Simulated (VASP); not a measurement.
These are PBE GGA, VASP's PBE PAW potentials (set 64) (plane waves; VASP 6.6.1) values and carry that method's errors.

The input files of a VASP run:

### POSCAR
```
GaAs
4.1046270
  0.0000000000   0.7071067286   0.7071067286
  0.7071067286   0.0000000000   0.7071067286
  0.7071067286   0.7071067286   0.0000000000
Ga As
1 1
Cart
  0.0000000000   0.0000000000   0.0000000000
  0.3535533643   0.3535533643   0.3535533643
```

INCAR:
```
ALGO = Normal
EDIFF = 1E-6
ENCUT = 520
GGA = PE
ISMEAR = 0
LASPH = T
LCHARG = F
LMAXMIX = 4
LREAL = F
LWAVE = T
NELM = 100
PREC = Accurate
SIGMA = 0.05
SYSTEM = GaAs
```

### KPOINTS
```
Automatic mesh
0
Gamma
6 6 6
0 0 0
```

POTCAR, in this order: Ga_d As (PBE.64 set). Program: vasp_std.

Problem. Estimate the energy per atom (σ→0), pressure, band gap (on the k-mesh).

Solution. 
```yaml
energy per atom (σ→0): -4.122 eV/atom
band gap (on the k-mesh): none (metal, semimetal or under 0.01 eV)
pressure: -1.46 GPa
```

**OSZICAR**
```
...
DAV:   6    -0.825774827767E+01    0.13522E+00   -0.26482E-01   643   0.903E+00    0.161E+00
DAV:   7    -0.824299123483E+01    0.14757E-01   -0.61371E-02   502   0.187E+00    0.564E-01
DAV:   8    -0.824392412229E+01   -0.93289E-03   -0.96201E-03   481   0.131E+00    0.863E-02
DAV:   9    -0.824434508948E+01   -0.42097E-03   -0.10446E-03   512   0.453E-01    0.555E-02
DAV:  10    -0.824441834615E+01   -0.73257E-04   -0.76936E-05   516   0.917E-02    0.300E-02
DAV:  11    -0.824447695078E+01   -0.58605E-04   -0.93936E-05   436   0.794E-02    0.389E-03
DAV:  12    -0.824447735716E+01   -0.40638E-06   -0.12817E-06   397   0.175E-02
   1 F= -.82444774E+01 E0= -.82442934E+01  d E =-.367905E-03
```

The compound is GaAs in the zinc blende structure. The cell's volume is 8 % above that of the starting structure, and it isn't at equilibrium for these settings: the negative pressure shows that it is stretched. Stretching narrows the direct gap at Γ, which PBE already puts far too low, so the missing gap holds for this cell and method only. Real GaAs is a semiconductor. The k-mesh is coarse (spacing up to 0.31 per Å, 2π included), so the numbers may not be converged in it.
